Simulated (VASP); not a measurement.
Method: revPBE GGA, VASP's PBE PAW potentials (set 64) (plane waves; VASP).

A VASP calculation is set up with these files.

### POSCAR
```
ZnF2
1
    4.9602399345     0.0000000000     0.0000000000
    0.0000000000     4.9602399345     0.0000000000
    0.0000000000     0.0000000000     3.2793485017
Zn F
2 4
Direct
  1.0000000000   0.0000000000   1.0000000000
  0.5000000000   0.5000000000   0.5000000000
  0.3045555292   0.3045555292   1.0000000000
  0.8045555292   0.1954444708   0.5000000000
  0.1954444708   0.8045555292   0.5000000000
  0.6954444708   0.6954444708   0.0000000000
```

File KPOINTS:
```
Automatic mesh
0
Gamma
5 5 7
0 0 0
```

**INCAR**
```
ALGO=Normal
EDIFF=1E-7
EDIFFG=-0.01
ENCUT=520
GGA=RE
IBRION=2
ISIF=4
ISMEAR=0
LASPH=.True.
LCHARG=.False.
LMAXMIX=4
LREAL=.False.
LWAVE=.False.
NELM=100
NSW=30
PREC=Accurate
SIGMA=0.05
SYSTEM=ZnF2
```

POTCAR, in this order: Zn F (PBE.64 set). Program: vasp_std.

The run wrote:

**OSZICAR**
```
       N       E                     dE             d eps       ncg     rms          rms(c)
DAV:   1     0.598309130193E+03    0.59831E+03   -0.27513E+04  1496   0.219E+03
DAV:   2     0.433242686012E+02   -0.55498E+03   -0.53193E+03  1696   0.521E+02
DAV:   3    -0.233035655729E+02   -0.66628E+02   -0.66256E+02  1712   0.192E+02
DAV:   4    -0.247606901463E+02   -0.14571E+01   -0.14560E+01  1670   0.314E+01
DAV:   5    -0.247752385613E+02   -0.14548E-01   -0.14547E-01  1740   0.299E+00    0.128E+01
DAV:   6    -0.214505669369E+02    0.33247E+01   -0.10282E+01  2412   0.521E+01    0.702E+00
DAV:   7    -0.216013431318E+02   -0.15078E+00   -0.26634E+00  1530   0.113E+01    0.468E+00
DAV:   8    -0.216528663345E+02   -0.51523E-01   -0.94858E-01  2268   0.181E+01    0.225E+00
DAV:   9    -0.215610164790E+02    0.91850E-01   -0.42301E-01  2594   0.185E+01    0.202E-01
DAV:  10    -0.215682033333E+02   -0.71869E-02   -0.59220E-02  1544   0.181E+00    0.304E-01
DAV:  11    -0.215673169127E+02    0.88642E-03   -0.50594E-03  2324   0.161E+00    0.600E-02
DAV:  12    -0.215675772905E+02   -0.26038E-03   -0.10499E-03  1572   0.274E-01    0.335E-02
DAV:  13    -0.215675752791E+02    0.20113E-05   -0.11694E-04  1855   0.312E-01    0.597E-03
DAV:  14    -0.215675787846E+02   -0.35055E-05   -0.20905E-05  2164   0.587E-02    0.595E-03
DAV:  15    -0.215675784144E+02    0.37027E-06   -0.77259E-06  1934   0.740E-02    0.214E-03
DAV:  16    -0.215675784872E+02   -0.72826E-07   -0.10407E-06  1811   0.225E-02    0.250E-04
DAV:  17    -0.215675785084E+02   -0.21219E-07   -0.14014E-07  1038   0.357E-03
   1 F= -.21567579E+02 E0= -.21567579E+02  d E =-.215676E+02
       N       E                     dE             d eps       ncg     rms          rms(c)
DAV:   1    -0.215736537779E+02   -0.60753E-02   -0.12458E+00  1488   0.845E+00    0.615E-01
DAV:   2    -0.215743779939E+02   -0.72422E-03   -0.48532E-02  1754   0.187E+00    0.351E-01
DAV:   3    -0.215722868700E+02    0.20911E-02   -0.14086E-03  2115   0.540E-01    0.100E-01
DAV:   4    -0.215721831802E+02    0.10369E-03   -0.70793E-04  1815   0.253E-01    0.227E-02
DAV:   5    -0.215721931007E+02   -0.99205E-05   -0.10440E-04  1600   0.886E-02    0.135E-02
DAV:   6    -0.215721947084E+02   -0.16076E-05   -0.39844E-06  2212   0.338E-02    0.352E-03
DAV:   7    -0.215721952046E+02   -0.49628E-06   -0.14569E-06  1862   0.106E-02    0.136E-03
DAV:   8    -0.215721952526E+02   -0.47952E-07   -0.18005E-07  1143   0.794E-03
   2 F= -.21572195E+02 E0= -.21572195E+02  d E =-.461674E-02
       N       E                     dE             d eps       ncg     rms          rms(c)
DAV:   1    -0.215946329821E+02   -0.22438E-01   -0.11254E+01  1488   0.254E+01    0.186E+00
DAV:   2    -0.216009670316E+02   -0.63340E-02   -0.43838E-01  1761   0.575E+00    0.106E+00
DAV:   3    -0.215823032487E+02    0.18664E-01   -0.13811E-02  2039   0.187E+00    0.323E-01
DAV:   4    -0.215811522119E+02    0.11510E-02   -0.65141E-03  2024   0.941E-01    0.685E-02
DAV:   5    -0.215812576090E+02   -0.10540E-03   -0.10985E-03  1551   0.275E-01    0.449E-02
DAV:   6    -0.215812722148E+02   -0.14606E-04   -0.43287E-05  2011   0.822E-02    0.198E-02
DAV:   7    -0.215812792670E+02   -0.70522E-05   -0.17138E-05  2084   0.104E-01    0.475E-03
DAV:   8    -0.215812798217E+02   -0.55475E-06   -0.74899E-06  1663   0.361E-02    0.268E-03
DAV:   9    -0.215812800627E+02   -0.24101E-06   -0.75334E-07  1663   0.158E-02    0.145E-03
DAV:  10    -0.215812800973E+02   -0.34627E-07   -0.31173E-07  1358   0.103E-02
   3 F= -.21581280E+02 E0= -.21581280E+02  d E =-.137016E-01
       N       E                     dE             d eps       ncg     rms          rms(c)
DAV:   1    -0.216277423483E+02   -0.46462E-01   -0.45365E+01  1488   0.511E+01    0.384E+00
DAV:   2    -0.216531379420E+02   -0.25396E-01   -0.17901E+00  1789   0.122E+01    0.214E+00
DAV:   3    -0.215792471226E+02    0.73891E-01   -0.63627E-02  1993   0.467E+00    0.732E-01
DAV:   4    -0.215728951024E+02    0.63520E-02   -0.28022E-02  1998   0.230E+00    0.150E-01
DAV:   5    -0.215733649091E+02   -0.46981E-03   -0.57990E-03  1630   0.681E-01    0.926E-02
DAV:   6    -0.215734245278E+02   -0.59619E-04   -0.37717E-04  1781   0.336E-01    0.594E-02
DAV:   7    -0.215734706871E+02   -0.46159E-04   -0.20208E-04  1838   0.420E-01    0.193E-02
DAV:   8    -0.215734712533E+02   -0.56629E-06   -0.61966E-05  1927   0.128E-01    0.999E-03
DAV:   9    -0.215734709386E+02    0.31470E-06   -0.60334E-06  1793   0.490E-02    0.200E-03
DAV:  10    -0.215734715370E+02   -0.59835E-06   -0.31746E-06  1643   0.150E-02    0.167E-03
DAV:  11    -0.215734715993E+02   -0.62268E-07   -0.33532E-07  1632   0.535E-03
   4 F= -.21573472E+02 E0= -.21573472E+02  d E =-.589309E-02
       N       E                     dE             d eps       ncg     rms          rms(c)
DAV:   1    -0.216137009461E+02   -0.40229E-01   -0.24031E+01  1488   0.372E+01    0.274E+00
DAV:   2    -0.216276759613E+02   -0.13975E-01   -0.98075E-01  1782   0.822E+00    0.162E+00
DAV:   3    -0.215856590286E+02    0.42017E-01   -0.26032E-02  2269   0.338E+00    0.509E-01
DAV:   4    -0.215827162778E+02    0.29428E-02   -0.18605E-02  1778   0.133E+00    0.114E-01
DAV:   5    -0.215828672220E+02   -0.15094E-03   -0.27629E-03  1720   0.584E-01    0.650E-02
DAV:   6    -0.215829009211E+02   -0.33699E-04   -0.28155E-04  1940   0.435E-01    0.429E-02
DAV:   7    -0.215829183499E+02   -0.17429E-04   -0.15322E-04  2072   0.325E-01    0.173E-02
DAV:   8    -0.215829163434E+02    0.20066E-05   -0.40968E-05  1764   0.101E-01    0.829E-03
DAV:   9    -0.215829163696E+02   -0.26235E-07   -0.64234E-06  1600   0.226E-02    0.332E-03
DAV:  10    -0.215829164951E+02   -0.12544E-06   -0.14146E-06  2179   0.236E-02    0.249E-03
DAV:  11    -0.215829164432E+02    0.51899E-07   -0.41460E-07  1532   0.768E-03
   5 F= -.21582916E+02 E0= -.21582916E+02  d E =-.153379E-01
       N       E                     dE             d eps       ncg     rms          rms(c)
DAV:   1    -0.215830090691E+02   -0.92574E-04   -0.55407E-02  1488   0.178E+00    0.131E-01
DAV:   2    -0.215830372359E+02   -0.28167E-04   -0.21636E-03  1782   0.391E-01    0.754E-02
DAV:   3    -0.215829422570E+02    0.94979E-04   -0.60874E-05  2263   0.108E-01    0.211E-02
DAV:   4    -0.215829381343E+02    0.41227E-05   -0.32571E-05  1838   0.491E-02    0.491E-03
DAV:   5    -0.215829385963E+02   -0.46199E-06   -0.45785E-06  1558   0.190E-02    0.179E-03
DAV:   6    -0.215829386165E+02   -0.20236E-07   -0.14421E-07  1155   0.773E-03
   6 F= -.21582939E+02 E0= -.21582939E+02  d E =-.153601E-01
       N       E                     dE             d eps       ncg     rms          rms(c)
DAV:   1    -0.215830627180E+02   -0.12412E-03   -0.98141E-02  1488   0.238E+00    0.142E-01
DAV:   2    -0.215831687571E+02   -0.10604E-03   -0.30792E-03  1642   0.455E-01    0.833E-02
DAV:   3    -0.215830785132E+02    0.90244E-04   -0.52195E-05  1873   0.106E-01    0.274E-02
DAV:   4    -0.215830693452E+02    0.91680E-05   -0.22686E-05  1979   0.495E-02    0.454E-03
DAV:   5    -0.215830696739E+02   -0.32871E-06   -0.30981E-06  1589   0.173E-02    0.273E-03
DAV:   6    -0.215830697358E+02   -0.61906E-07   -0.13272E-07  1066   0.483E-03
   7 F= -.21583070E+02 E0= -.21583070E+02  d E =-.131119E-03
```

### OUTCAR
```
------------------------ aborting loop because EDIFF is reached ----------------------------------------
  FORCE on cell =-STRESS in cart. coord.  units (eV):
  Direction    XX          YY          ZZ          XY          YZ          ZX
  --------------------------------------------------------------------------------------
  Total       -1.8742429     -1.8742429     -1.8389524     -0.0000000      0.0000000      0.0000000
  in kB      -37.2171853    -37.2171853    -36.5164154     -0.0000000      0.0000000      0.0000000
  external PRESSURE =     -36.9835954 kB  Pullay stress =       0.0000000 kB
  volume of cell :       80.69
      direct lattice vectors                 reciprocal lattice vectors
     5.012461280 -0.000000000  0.000000000     0.199502788  0.000000000  0.000000000
    -0.000000000  5.012461280  0.000000000     0.000000000  0.199502788  0.000000000
     0.000000000  0.000000000  3.211373946     0.000000000  0.000000000  0.311393197
 POSITION                                       TOTAL-FORCE (eV/Angst)
 -----------------------------------------------------------------------------------
     -0.00000      0.00000      0.00000        -0.000000      0.000000      0.000000
      2.50623      2.50623      1.60569        -0.000000      0.000000      0.000000
      1.55031      1.55031      0.00000         0.004134      0.004134      0.000000
      4.05654      0.95592      1.60569         0.004134     -0.004134     -0.000000
      0.95592      4.05654      1.60569        -0.004134      0.004134      0.000000
      3.46215      3.46215      0.00000        -0.004134     -0.004134     -0.000000
 -----------------------------------------------------------------------------------
    total drift:                                0.000000      0.000000     -0.000000
  FREE ENERGIE OF THE ION-ELECTRON SYSTEM (eV)
  ---------------------------------------------------
  free  energy   TOTEN  =       -21.5830697358 eV

  energy  without entropy=      -21.5830697358  energy(sigma->0) =      -21.58306974

 reached required accuracy - stopping structural energy minimisation
```
(Selected blocks of OUTCAR.)

File CONTCAR:
```
ZnF2
   1.00000000000000
     5.0124612799056711   -0.0000000000000000    0.0000000000000000
    -0.0000000000000000    5.0124612799056711    0.0000000000000000
     0.0000000000000000    0.0000000000000000    3.2113739464270079
  Zn              F
     2     4
Direct
     0.0000000000000000    0.0000000000000000    0.0000000000000000
     0.5000000000000000    0.5000000000000000    0.5000000000000000
     0.3092916574664308    0.3092916574664308    0.0000000000000000
     0.8092916574664306    0.1907083425335692    0.5000000000000000
     0.1907083425335692    0.8092916574664307    0.5000000000000000
     0.6907083425335694    0.6907083425335693    0.0000000000000000
```

The compound is ZnF2 in the rutile structure. This cell is one point of a volume scan, at 1.06 of the reference volume. Symmetry was kept, so distortions that lower it aren't found.
